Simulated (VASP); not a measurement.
# YCrO4 (I4_1/amd) in VASP: single point with PBEsol

Aim: the single point of YCrO4 with PBEsol.

Everything below comes from runs of VASP 6.6.1. Logs are shortened: lines on timing, memory, paths and dates and some standing lists are left out, and cuts for length are marked.

## (1) The cell of the first run

Symmetry: I4_1/amd, No. 141, tetragonal system. The conventional cell has a = 7.087 Å, b = 7.087 Å, c = 6.200 Å, α = 90.00°, β = 90.00°, γ = 90.00°. Y (site symmetry -4m2) has 8 O at 2.29 to 2.40 Å and 2 Cr at 3.10 Å within 3.1 Å. Within 2.2 Å of Cr (site symmetry -4m2) lie 4 O at 1.69 Å. O (site symmetry m) has 1 Cr at 1.69 Å within 2.2 Å.

## (2) Single point, PBEsol, collinear spin, ferromagnetic start

Contents of INCAR:

```
SYSTEM = YCrO4
PREC = Accurate
ENCUT = 520
EDIFF = 1E-6
ISMEAR = 0
SIGMA = 0.02
LREAL = .FALSE.
LASPH = .TRUE.
NELM = 150
ALGO = Normal
ISIF = 2
LWAVE = .FALSE.
LCHARG = .FALSE.
ISPIN = 2
MAGMOM = 0 0 1 1 0 0 0 0 0 0 0 0
LORBIT = 11
LMAXMIX = 4
GGA = PS
NBANDS = 63
```

Contents of KPOINTS:

```
regular mesh
0
G
  4 4 4
  0 0 0
```

Contents of POSCAR:

```
YCrO4
1.0
   -3.5435641821      3.5435641821      3.0999183647
    3.5435641821     -3.5435641821      3.0999183647
    3.5435641821      3.5435641821     -3.0999183647
Y Cr O
2 2 8
Direct
    0.8750000000      0.1250000000      0.7500000000
    0.1250000000      0.8750000000      0.2500000000
    0.6250000000      0.3750000000      0.2500000000
    0.3750000000      0.6250000000      0.7500000000
    0.6340000827      0.2005963081      0.4334037746
    0.3659999173      0.7994036919      0.5665962254
    0.2005963081      0.2671925335      0.5665962254
    0.7994036919      0.7328074665      0.4334037746
    0.2671925335      0.2005963081      0.0665962254
    0.7328074665      0.7994036919      0.9334037746
    0.2005963081      0.6340000827      0.9334037746
    0.7994036919      0.3659999173      0.0665962254
```

Potentials or basis: VASP PAW PBE potentials, release 64 (Y_sv, Cr_pv, O).

On the command line:

```
$ cat potpaw_PBE.64/Y_sv/POTCAR potpaw_PBE.64/Cr_pv/POTCAR potpaw_PBE.64/O/POTCAR > POTCAR
$ mpirun -np 1 vasp_std > vasp.out
```

OUTCAR:

```text
SYSTEM = YCrO4
   PREC = Accurate
   ENCUT = 520
   EDIFF = 1E-6
   ISMEAR = 0
   LREAL = .FALSE.
   LASPH = .TRUE.
   NELM = 150
   ISIF = 2
   ISPIN = 2
   LORBIT = 11
   GGA = PS

 ion  position               nearest neighbor table
   1  0.875  0.125  0.750-   8 2.29   9 2.29   5 2.29  12 2.29  11 2.40   6 2.40   7 2.40  10 2.40
                             4 3.10   4 3.10   2 3.87   2 3.87   2 3.87   2 3.87
   2  0.125  0.875  0.250-   7 2.29  10 2.29   6 2.29  11 2.29   5 2.40  12 2.40   9 2.40   8 2.40
                             3 3.10   3 3.10   1 3.87   1 3.87   1 3.87   1 3.87
   3  0.625  0.375  0.250-   5 1.69  12 1.69   9 1.69   8 1.69   2 3.10   2 3.10
   4  0.375  0.625  0.750-   6 1.69  11 1.69  10 1.69   7 1.69   1 3.10   1 3.10
   5  0.634  0.201  0.433-   3 1.69   1 2.29   2 2.40
   6  0.366  0.799  0.567-   4 1.69   2 2.29   1 2.40
   7  0.201  0.267  0.567-   4 1.69   2 2.29   1 2.40
   8  0.799  0.733  0.433-   3 1.69   1 2.29   2 2.40
   9  0.267  0.201  0.067-   3 1.69   1 2.29   2 2.40
  10  0.733  0.799  0.933-   4 1.69   2 2.29   1 2.40
  11  0.201  0.634  0.933-   4 1.69   2 2.29   1 2.40
  12  0.799  0.366  0.067-   3 1.69   1 2.29   2 2.40

  LATTYP: Found a body centered tetragonal cell.
 ALAT       =     7.0871283642
 C/A-ratio  =     0.8748023756

  Lattice vectors:

 A1 = (  -3.5435641821,   3.5435641821,   3.0999183647)
 A2 = (   3.5435641821,  -3.5435641821,   3.0999183647)
 A3 = (   3.5435641821,   3.5435641821,  -3.0999183647)

Analysis of symmetry for initial positions (statically):
=====================================================================
 Subroutine PRICEL returns:
 Original cell was already a primitive cell.

 Routine SETGRP: Setting up the symmetry group for a
 body centered tetragonal supercell.

 Subroutine GETGRP returns: Found 16 space group operations
 (whereof  4 operations were pure point group operations)
 out of a pool of 16 trial point group operations.

The static configuration has the point symmetry C_2h.
 The point group associated with its full space group is D_4h.

Analysis of symmetry for dynamics (positions and initial velocities):
=====================================================================
 Subroutine PRICEL returns:
 Original cell was already a primitive cell.

 Routine SETGRP: Setting up the symmetry group for a
 body centered tetragonal supercell.

 Subroutine GETGRP returns: Found 16 space group operations
 (whereof  4 operations were pure point group operations)
 out of a pool of 16 trial point group operations.

The dynamic configuration has the point symmetry C_2h.
 The point group associated with its full space group is D_4h.

Analysis of structural, dynamic, and magnetic symmetry:
=====================================================================
 Subroutine PRICEL returns:
 Original cell was already a primitive cell.

 Routine SETGRP: Setting up the symmetry group for a
 body centered tetragonal supercell.

 Subroutine GETGRP returns: Found 16 space group operations
 (whereof  4 operations were pure point group operations)
 out of a pool of 16 trial point group operations.

The overall configuration has the point symmetry C_2h.
 The point group associated with its full space group is D_4h.

 Subroutine INISYM returns: Found 16 space group operations
 (whereof  4 operations are pure point group operations),
 and found     1 'primitive' translations

----------------------------------------------------------------------------------------

                                     Primitive cell

  volume of cell :     155.7008

  direct lattice vectors                    reciprocal lattice vectors
    -3.543564182  3.543564182  3.099918365     0.000000000  0.141100873  0.161294570
     3.543564182 -3.543564182  3.099918365     0.141100873  0.000000000  0.161294570
     3.543564182  3.543564182 -3.099918365     0.141100873  0.141100873  0.000000000

  length of vectors
     5.892638466  5.892638466  5.892638466     0.214302111  0.214302111  0.199546768

  position of ions in fractional coordinates (direct lattice)
     0.875000000  0.125000000  0.750000000
     0.125000000  0.875000000  0.250000000
     0.625000000  0.375000000  0.250000000
     0.375000000  0.625000000  0.750000000
     0.634000083  0.200596308  0.433403775
     0.365999917  0.799403692  0.566596225
     0.200596308  0.267192534  0.566596225
     0.799403692  0.732807466  0.433403775
     0.267192534  0.200596308  0.066596225
[... 49 lines left out ...]
  0.500000  0.000000 -0.000000      4.000000
  0.250000  0.250000 -0.000000      8.000000
  0.500000  0.250000 -0.000000     16.000000
 -0.250000  0.250000  0.000000      4.000000
  0.500000  0.500000 -0.000000      2.000000
  0.250000  0.250000  0.250000      2.000000
 -0.250000  0.250000  0.250000      4.000000
  0.500000  0.500000  0.250000      4.000000
 -0.250000  0.500000  0.250000      8.000000
 -0.250000 -0.250000  0.250000      2.000000
  0.500000  0.500000  0.500000      1.000000
   k-points           NKPTS =     13   k-points in BZ     NKDIM =     13   number of bands    NBANDS=     63
   number of dos      NEDOS =    301   number of ions     NIONS =     12
   total plane-waves  NPLWV = 110592
   dimension x,y,z NGX =    48 NGY =   48 NGZ =   48
   dimension x,y,z NGXF=    96 NGYF=   96 NGZF=   96
   ions per type =               2   2   8
   NGX,Y,Z   is equivalent  to a cutoff of  13.54, 13.54, 13.54 a.u.
   NGXF,Y,Z  is equivalent  to a cutoff of  27.08, 27.08, 27.08 a.u.
 SYSTEM =  YCrO4
   PREC   = accura    normal or accurate (medium, high low for compatibility)
   ISTART =      0    job   : 0-new  1-cont  2-samecut
   ICHARG =      2    charge: 1-file 2-atom 10-const
   ISPIN  =      2    spin polarized calculation?
   LNONCOLLINEAR =      F non collinear calculations
   LSORBIT =      F    spin-orbit coupling
   LASPH  =      T    aspherical Exc in radial PAW
   ENCUT  =  520.0 eV  38.22 Ry    6.18 a.u.  10.96 10.96 10.96*2*pi/ulx,y,z
   NELM   =    150;   NELMIN=  2; NELMDL= -5     # of ELM steps
   EDIFF  = 0.1E-05   stopping-criterion for ELM
   LREAL  =      F    real-space projection
   EDIFFG = 0.1E-04   stopping-criterion for IOM
   NSW    =      0    number of steps for IOM
   IBRION =     -1    ionic relax: 0-MD 1-quasi-New 2-CG
   NFREE  =      0    steps in history (QN), initial steepest desc. (CG)
   ISIF   =      2    stress and relaxation
   ISYM   =      2    0-nonsym 1-usesym 2-fastsym
   POTIM  = 0.5000    time-step for ionic-motion
   TEBEG  =    0.0;   TEEND  =   0.0 temperature during run
   PSTRESS=    0.0 pullay stress
   NELECT =      94.0000    total number of electrons
   NUPDOWN=      -1.0000    fix difference up-down
   EMIN   =  10.00;   EMAX   =-10.00  energy-range for DOS
   EFERMI =   0.00;   METHOD = LEGACY
   ISMEAR =     0;   SIGMA  =   0.02  broadening in eV -4-tet -1-fermi 0-gaus
   EFERMI_NEDOS =   21; number of points for ismear=-14 and -15
   IALGO  =     38    algorithm
   IMIX   =      4    mixing-type and parameters
     AMIX     =   0.40;   BMIX     =  1.00
     AMIX_MAG =   1.60;   BMIX_MAG =  1.00
  volume/ion in A,a.u.               =      12.98        87.56
  Fermi-wavevector in a.u.,A,eV,Ry     =   1.383632  2.614685 26.047492  1.914437
  Thomas-Fermi vector in A             =   2.508211
   LORBIT       =     11    0 simple, 1 ext, 2 COOP (PROOUT), +10 PAW based schemes
   GGA     = PS    functional components
   LHFCALC =     F    Hartree Fock is set to
   AEXX    =    0.0000 exact exchange contribution
   IVDW    =     0    specifies the selected vdW correction
   LEPSILON=     F    determine dielectric tensor
   LRPA    =     F    only Hartree local field effects (RPA)
 spin polarized calculation
 Gauss-broadening in eV      SIGMA  =   0.02
  energy-cutoff  :      520.00
  volume of cell :      155.70
 maximum number of plane-waves:      4209
 NGX is ok and might be reduce to    48
   NGX = 21   NGY = 21   NGZ = 21

 number of electron      94.0000017 magnetization       1.9994844

 Free energy of the ion-electron system (eV)
  ---------------------------------------------------
  ext. energy  EPLUGINS =         0.00000000
  ---------------------------------------------------
  free energy    TOTEN  =      -107.77645005 eV

  energy without entropy =     -107.77337305  energy(sigma->0) =     -107.77491155

 E-fermi :   3.8098     XC(G=0): -10.5592

 val. band max:        3.7738234490   @ k =  -0.2500   0.5000   0.2500
 cond. band min:       3.8134783097   @ k =  -0.2500   0.2500   0.0000
 fundamental gap:      0.0396548607
 Fermi energy:         3.8098372350

 spin component 1

 k-point     1 :       0.0000    0.0000    0.0000
  band No.  band energies     occupation
      1     -41.7256      1.00000
      2     -41.7255      1.00000
      3     -41.6545      1.00000
      4     -41.6545      1.00000
      5     -41.6518      1.00000
      6     -41.6518      1.00000
[... 795 lines left out ...]
     58       8.0103      0.00000
     59       8.3576      0.00000
 Fermi energy:         3.8098372350

 spin component 2

 k-point     1 :       0.0000    0.0000    0.0000
  band No.  band energies     occupation
      1     -40.7305      1.00000
      2     -40.7305      1.00000
      3     -40.7276      1.00000
      4     -40.7276      1.00000
      5     -40.6525      1.00000
      6     -40.6524      1.00000
[... 795 lines left out ...]
     58       8.4162      0.00000
     59       8.7709      0.00000
 [bands above 59 left out]

------------------------ aborting loop because EDIFF is reached ----------------------------------------

  FORCE on cell =-STRESS in cart. coord.  units (eV):
  Direction    XX          YY          ZZ          XY          YZ          ZX
  --------------------------------------------------------------------------------------
  -------------------------------------------------------------------------------------
  Total        0.2998230      0.2998230      0.5220342      0.0000000      0.0000000      0.0000000
  in kB        3.0852098      3.0852098      5.3717859      0.0000000      0.0000000      0.0000000
  external PRESSURE =       3.8474019 kB  Pullay stress =       0.0000000 kB

 VOLUME and BASIS-vectors are now :
 -----------------------------------------------------------------------------
  energy-cutoff  :      520.00
  volume of cell :      155.70
      direct lattice vectors                 reciprocal lattice vectors
    -3.543564182  3.543564182  3.099918365     0.000000000  0.141100873  0.161294570
     3.543564182 -3.543564182  3.099918365     0.141100873  0.000000000  0.161294570
     3.543564182  3.543564182 -3.099918365     0.141100873  0.141100873  0.000000000

 POSITION                                       TOTAL-FORCE (eV/Angst)
 -----------------------------------------------------------------------------------
      0.00000      5.31535      0.77498        -0.000000      0.000000      0.000000
      3.54356     -1.77178      2.32494        -0.000000     -0.000000      0.000000
      0.00000      1.77178      2.32494        -0.000000     -0.000000      0.000000
      3.54356      1.77178      0.77498        -0.000000     -0.000000      0.000000
      0.00000      3.07159      1.24366        -0.000000      0.102878     -0.084737
      3.54356      0.47198      1.85625        -0.000000     -0.102878      0.084737
      2.24376      1.77178     -0.30629        -0.102878     -0.000000     -0.084737
      1.29981      1.77178      3.40621         0.102878      0.000000      0.084737
      0.00000      0.47198      1.24366        -0.000000     -0.102878     -0.084737
      3.54356      3.07159      1.85625         0.000000      0.102878      0.084737
      4.84337      1.77178     -0.30629         0.102878      0.000000     -0.084737
     -1.29981      1.77178      3.40621        -0.102878      0.000000      0.084737
 -----------------------------------------------------------------------------------
    total drift:                                0.000000      0.000000     -0.000000

  FREE ENERGIE OF THE ION-ELECTRON SYSTEM (eV)
  ---------------------------------------------------
  free  energy   TOTEN  =      -107.7764500493 eV

  energy  without entropy=     -107.7733730484  energy(sigma->0) =     -107.77491155

 total charge

# of ion       s       p       d       f       tot
--------------------------------------------------
    1        2.158   6.440   0.944   0.144   9.686
    2        2.158   6.440   0.944   0.144   9.686
    3        0.498   6.632   4.476   0.000  11.606
    4        0.498   6.632   4.476   0.000  11.606
    5        1.573   3.442   0.000   0.000   5.015
    6        1.573   3.442   0.000   0.000   5.015
    7        1.573   3.442   0.000   0.000   5.015
    8        1.573   3.442   0.000   0.000   5.015
    9        1.573   3.442   0.000   0.000   5.015
   10        1.573   3.442   0.000   0.000   5.015
   11        1.573   3.442   0.000   0.000   5.015
   12        1.573   3.442   0.000   0.000   5.015
--------------------------------------------------
tot         17.895  53.678  10.841   0.287  82.701

 magnetization (x)

# of ion       s       p       d       f       tot
--------------------------------------------------
    1        0.006   0.005   0.024   0.002   0.037
    2        0.006   0.005   0.024   0.002   0.037
    3        0.005   0.005   0.885   0.000   0.895
    4        0.005   0.005   0.885   0.000   0.895
    5       -0.000   0.001   0.000   0.000   0.001
    6       -0.000   0.001   0.000   0.000   0.001
    7       -0.000   0.001   0.000   0.000   0.001
    8       -0.000   0.001   0.000   0.000   0.001
    9       -0.000   0.001   0.000   0.000   0.001
   10       -0.000   0.001   0.000   0.000   0.001
   11       -0.000   0.001   0.000   0.000   0.001
   12       -0.000   0.001   0.000   0.000   0.001
--------------------------------------------------
tot          0.021   0.028   1.818   0.003   1.870
```

Wall time 15 min (1 thread of Intel Xeon 8259CL, shared host); peak memory 0.53 GiB.

Results:

```
Free energy                                           : -107.7765 eV
Pressure                                              : 0.4 GPa
Largest force                                         : 0.133 eV/Å
Band gap on the k mesh                                : zero (filled and empty bands overlap)
Net moment                                            : 2.00 μB per cell
Site moments                                          : Y +0.04; Cr +0.90; O +0.00 μB
Valence electrons inside the program's atomic spheres : Y 9.69; Cr 11.61; O 5.01
```

Forces on the atoms (eV/Å):
```
Y    0.000  0.000  0.000
Y    0.000  0.000  0.000
Cr   0.000  0.000  0.000
Cr   0.000  0.000  0.000
O    0.000  0.103 -0.085
O    0.000 -0.103  0.085
O   -0.103  0.000 -0.085
O    0.103  0.000  0.085
O    0.000 -0.103 -0.085
O    0.000  0.103  0.085
O    0.103  0.000 -0.085
O   -0.103  0.000  0.085
```

Levels at points of the mesh, in eV from the Fermi level:
Spin up:
```
           k point  band 45  band 46  band 47  band 48  band 49  band 50  band 51  band 52
(0.00, 0.00, 0.00)    -3.04    -2.62    -0.88    -0.26     0.10     0.25     0.69     1.75
(0.50, 0.00, 0.00)    -2.77    -2.77    -0.12     0.01     0.08     0.12     0.99     1.34
(0.50, 0.50, 0.00)    -3.01    -3.01    -0.17    -0.17     0.03     0.03     1.15     1.15
(0.50, 0.50, 0.50)    -3.20    -3.20    -0.16    -0.16     0.21     0.21     1.22     1.22
```
Spin down:
```csv
k point,band 42,band 43,band 44,band 45,band 46,band 47,band 48,band 49,band 50,band 51
"(0.00, 0.00, 0.00)",-3.05,-3.05,-3.00,-3.00,-2.61,0.04,0.92,1.05,1.12,1.17
"(0.50, 0.00, 0.00)",-3.73,-3.48,-3.41,-2.76,-2.72,0.77,0.93,1.05,1.08,1.43
"(0.50, 0.50, 0.00)",-3.46,-3.39,-3.39,-2.99,-2.99,0.81,0.81,1.00,1.00,1.57
"(0.50, 0.50, 0.50)",-3.62,-3.43,-3.43,-3.15,-3.15,0.97,0.97,1.06,1.06,1.64
```

Caveat: the PAW data sets were made with another functional, which shifts forces and pressure a little; semilocal functionals often make such compounds metallic where correlation or magnetic order opens a gap, which also shifts bond lengths; only a ferromagnetic start was run, and an antiferromagnetic order may lie lower in energy. With open d or f shells a metallic result of PBEsol can be an artefact of self-interaction; +U or a hybrid may open a gap.
